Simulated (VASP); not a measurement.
Method: optB86b-vdW, VASP's PBE PAW potentials (set 64) (plane waves; VASP).

The input files of a VASP run:

File KPOINTS:
```
k-points along high-symmetry lines
10
Line-mode
Reciprocal
  0.000000   0.000000   0.000000 ! GAMMA
  0.000000   0.500000   0.000000 ! M

  0.000000   0.500000   0.000000 ! M
 -0.333333   0.666667   0.000000 ! K

 -0.333333   0.666667   0.000000 ! K
  0.000000   0.000000   0.000000 ! GAMMA

  0.000000   0.000000   0.000000 ! GAMMA
  0.000000   0.000000   0.500000 ! A

  0.000000   0.000000   0.500000 ! A
  0.000000   0.500000   0.500000 ! L

  0.000000   0.500000   0.500000 ! L
 -0.333333   0.666667   0.500000 ! H

 -0.333333   0.666667   0.500000 ! H
  0.000000   0.000000   0.500000 ! A

  0.000000   0.500000   0.500000 ! L
  0.000000   0.500000   0.000000 ! M

 -0.333333   0.666667   0.500000 ! H
 -0.333333   0.666667   0.000000 ! K
```

File POSCAR:
```
MgB2
1
    1.5402999089    -2.6678772080    -0.0000000000
    1.5402999089     2.6678772080     0.0000000000
    0.0000000000    -0.0000000000     3.4799061177
Mg B
1 2
Direct
  0.0000000000   0.0000000000   1.0000000000
  0.3333330000   0.6666670000   0.5000000000
  0.6666670000   0.3333330000   0.5000000000
```

**INCAR**
```
SYSTEM = MgB2
PREC = Accurate
ENCUT = 520
EDIFF = 1E-7
NELM = 100
ALGO = Normal
LREAL = .FALSE.
LASPH = .TRUE.
ISMEAR = 0
SIGMA = 0.05
GGA = MK
PARAM1 = 0.1234
PARAM2 = 1.0
LUSE_VDW = .TRUE.
AGGAC = 0.0
LWAVE = .FALSE.
LCHARG = .FALSE.
LORBIT = 11
ICHARG = 11
```

POTCAR, in this order: Mg B (PBE.64 set). Program: vasp_std. Read from the step before: CHGCAR.

What VASP printed:

### OSZICAR
```
       N       E                     dE             d eps       ncg     rms          rms(c)
DAV:   1     0.683229399880E+01    0.68323E+01   -0.38182E+03  1520   0.833E+02
DAV:   2    -0.117327915408E+02   -0.18565E+02   -0.17214E+02  2152   0.985E+01
DAV:   3    -0.119427883486E+02   -0.21000E+00   -0.20887E+00  1768   0.129E+01
DAV:   4    -0.119432008425E+02   -0.41249E-03   -0.41231E-03  2136   0.513E-01
DAV:   5    -0.119432016994E+02   -0.85689E-06   -0.85771E-06  1928   0.164E-02
DAV:   6    -0.119432017049E+02   -0.55111E-08   -0.53317E-08  2152   0.897E-04
   1 F= -.11943202E+02 E0= -.11942273E+02  d E =-.185747E-02
```

OUTCAR:
```
 val. band max:        5.8208969048   @ k =   0.0000   0.0000   0.2222

 cond. band min:       5.8748419602   @ k =  -0.0370   0.0741   0.5000



 k-point     1 :       0.0000    0.0000    0.0000
  band No.  band energies     occupation
      1      -7.1040      2.00000
      2       2.5154      2.00000
      3       5.6634      2.00000
      4       5.6635      2.00000
      5       7.2663      0.00000
      6      11.6406      0.00000
      7      11.6406      0.00000
      8      13.4481      0.00000

 k-point     2 :       0.0000    0.0556    0.0000
  band No.  band energies     occupation
      1      -7.0504      2.00000
      2       2.5675      2.00000
      3       5.3805      2.00000
      4       5.5311      2.00000
      5       7.3113      0.00000
      6      11.6199      0.00000
      7      11.8817      0.00000
      8      13.5664      0.00000

 k-point     3 :       0.0000    0.1111    0.0000
  band No.  band energies     occupation
      1      -6.8898      2.00000
      2       2.7234      2.00000
      3       4.6362      2.00000
      4       5.1922      2.00000
      5       7.4525      0.00000
      6      11.4779      0.00000
      7      12.5450      0.00000
      8      13.9290      0.00000

 k-point     4 :       0.0000    0.1667    0.0000
  band No.  band energies     occupation
      1      -6.6230      2.00000
      2       2.9814      2.00000
      3       3.6274      2.00000
      4       4.7573      2.00000
      5       7.6894      0.00000
      6      11.2037      0.00000
      7      13.5133      0.00000
      8      13.7949      0.00000

 k-point     5 :       0.0000    0.2222    0.0000
  band No.  band energies     occupation
      1      -6.2515      2.00000
      2       2.5032      2.00000
      3       3.3380      2.00000
      4       4.3129      2.00000
      5       8.0097      0.00000
      6      10.8905      0.00000
      7      12.7937      0.00000
      8      14.6948      0.00000
...
```

The density is held fixed in this step, so its total energy and stress have no physical meaning. The occupations and band edges are set from the k-points of the path alone, not from a full mesh, so they don't show the true Fermi level or a gap: MgB2 is a metal.

The compound is MgB2 in the AlB2 type structure. It was relaxed first.
